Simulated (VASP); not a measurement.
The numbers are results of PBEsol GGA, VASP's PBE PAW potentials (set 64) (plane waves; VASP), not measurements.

VASP input:

### KPOINTS
```
Automatic mesh
0
Gamma
4 4 4
0 0 0
```

**POSCAR**
```
FeSi
1
    4.2991980000     0.0000000000     0.0000000000
    0.0000000000     4.2991980000     0.0000000000
    0.0000000000     0.0000000000     4.2991980000
Fe Si
4 4
Direct
  0.8630900000   0.6369100000   0.3630900000
  0.6369100000   0.3630900000   0.8630900000
  0.3630900000   0.8630900000   0.6369100000
  0.1369100000   0.1369100000   0.1369100000
  0.1587000000   0.3413000000   0.6587000000
  0.3413000000   0.6587000000   0.1587000000
  0.6587000000   0.1587000000   0.3413000000
  0.8413000000   0.8413000000   0.8413000000
```

INCAR:
```
SYSTEM = FeSi
PREC = Accurate; ENCUT = 300; LREAL = .FALSE.
LASPH = .TRUE.
EDIFF = 1E-6; NELM = 100; ALGO = Normal
LMAXMIX = 4
ISMEAR = -1; SIGMA = 0.1
GGA = PS
ISIF = 2
LWAVE = .FALSE.; LCHARG = .FALSE.
```

POTCAR, in this order: Fe Si (PBE.64 set). Program: vasp_std.

Output of the run:

OSZICAR:
```
       N       E                     dE             d eps       ncg     rms          rms(c)
DAV:   1     0.277045066363E+03    0.27705E+03   -0.13938E+04   638   0.121E+03
DAV:   2    -0.410031549095E+02   -0.31805E+03   -0.30649E+03   638   0.359E+02
DAV:   3    -0.704854636436E+02   -0.29482E+02   -0.27323E+02   877   0.117E+02
DAV:   4    -0.716408195961E+02   -0.11554E+01   -0.11457E+01   871   0.277E+01
DAV:   5    -0.716679583058E+02   -0.27139E-01   -0.27117E-01   884   0.360E+00    0.373E+01
DAV:   6    -0.735821716574E+02   -0.19142E+01   -0.20631E+02   952   0.156E+02    0.258E+01
DAV:   7    -0.639162067972E+02    0.96660E+01   -0.79038E+01   954   0.107E+02    0.105E+01
DAV:   8    -0.635532379451E+02    0.36297E+00   -0.33229E+00   859   0.162E+01    0.258E+00
DAV:   9    -0.634906418045E+02    0.62596E-01   -0.29440E-01  1002   0.505E+00    0.911E-01
DAV:  10    -0.634812577567E+02    0.93840E-02   -0.94946E-03   776   0.839E-01    0.249E-01
DAV:  11    -0.634809101768E+02    0.34758E-03   -0.38958E-03  1002   0.642E-01    0.112E-01
DAV:  12    -0.634808720579E+02    0.38119E-04   -0.13528E-04   976   0.116E-01    0.461E-02
DAV:  13    -0.634808633567E+02    0.87012E-05   -0.63461E-05  1007   0.748E-02    0.123E-02
DAV:  14    -0.634808633356E+02    0.21101E-07   -0.14068E-06   452   0.131E-02
   1 F= -.63480863E+02 E0= -.63391232E+02  d E =-.179264E+00
```

File OUTCAR:
```
------------------------ aborting loop because EDIFF is reached ----------------------------------------
  FORCE on cell =-STRESS in cart. coord.  units (eV):
  Direction    XX          YY          ZZ          XY          YZ          ZX
  --------------------------------------------------------------------------------------
  Total       10.9139567     10.9139567     10.9139567     -0.0000000      0.0000000      0.0000000
  in kB      220.0546086    220.0546086    220.0546086     -0.0000000      0.0000000      0.0000000
  external PRESSURE =     220.0546086 kB  Pullay stress =       0.0000000 kB
  volume of cell :       79.46
      direct lattice vectors                 reciprocal lattice vectors
     4.299198000  0.000000000  0.000000000     0.232601522  0.000000000  0.000000000
     0.000000000  4.299198000  0.000000000     0.000000000  0.232601522  0.000000000
     0.000000000  0.000000000  4.299198000     0.000000000  0.000000000  0.232601522
 POSITION                                       TOTAL-FORCE (eV/Angst)
 -----------------------------------------------------------------------------------
      3.71059      2.73820      1.56100        -0.243366      0.243366     -0.243366
      2.73820      1.56100      3.71059         0.243366     -0.243366     -0.243366
      1.56100      3.71059      2.73820        -0.243366     -0.243366      0.243366
      0.58860      0.58860      0.58860         0.243366      0.243366      0.243366
      0.68228      1.46732      2.83188        -0.103526      0.103526     -0.103526
      1.46732      2.83188      0.68228         0.103526     -0.103526     -0.103526
      2.83188      0.68228      1.46732        -0.103526     -0.103526      0.103526
      3.61692      3.61692      3.61692         0.103526      0.103526      0.103526
 -----------------------------------------------------------------------------------
    total drift:                               -0.000002     -0.000000     -0.000000
  FREE ENERGIE OF THE ION-ELECTRON SYSTEM (eV)
  ---------------------------------------------------
  free  energy   TOTEN  =       -63.4808633356 eV

  energy  without entropy=      -63.3015996680  energy(sigma->0) =      -63.39123150
```
(Selected blocks of OUTCAR.)

At this cut-off the stress carries a Pulay error, which pulls relaxed volumes low.

The structure comes from a computed database's FeSi entry (P2_13); how it stands against other phases isn't given here. The cell was scaled and is compressed well below FeSi's equilibrium volume, which is the main cause of the large positive pressure; it was not relaxed. The run is one of a series of settings (GGA = PS against the base run), some of them coarse on purpose. The run is not spin-polarised, so no magnetic state was tried.
